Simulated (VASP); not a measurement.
Given:

```
CELL_PARAMETERS angstrom
      4.55961     0.00000     0.00000
     -2.27981     3.94874     0.00000
      0.00000     0.00000    10.98394
ATOMIC_POSITIONS crystal
  Mn 0.33333 0.66667 0.66151
  Hg 0.00000 0.00000 0.99578
  Hg 0.66667 0.33333 0.33977
  Te 0.00000 0.00000 0.25086
  Te 0.66667 0.33333 0.59757
  Te 0.33333 0.66667 0.90449
```

Computed with PBEsol GGA, VASP's PBE PAW potentials (set 64) (plane waves; VASP). Settings: 400 eV cut-off, 9×9×3 Γ-centred mesh, tetrahedra with Blöchl corrections, potentials Mn_pv Hg Te.

The cores are frozen, which limits the accuracy of field gradients. The run has a spin-polarised start. Other spin orders were not tried in this run.

Give the principal components of the electric field gradient (V/Å²) and the asymmetry η at each nucleus.

```tsv
atom	Vxx	Vyy	Vzz	η
Mn1	0.7	0.6	-1.3	0.02
Hg2	9.7	9.7	-19.4	0.00
Hg3	-5.3	-5.3	10.6	0.00
Te4	-15.3	-15.3	30.7	0.00
Te5	-76.8	-76.8	153.7	0.00
Te6	74.5	74.5	-148.9	0.00
```

Every nucleus here lies on a threefold axis, so Vxx = Vyy and η = 0 by symmetry; the small split at Mn is numerical noise.

The structure comes from a computed database's MnHg2Te3 entry (P3m1); how it stands against other phases isn't given here. It was relaxed first.
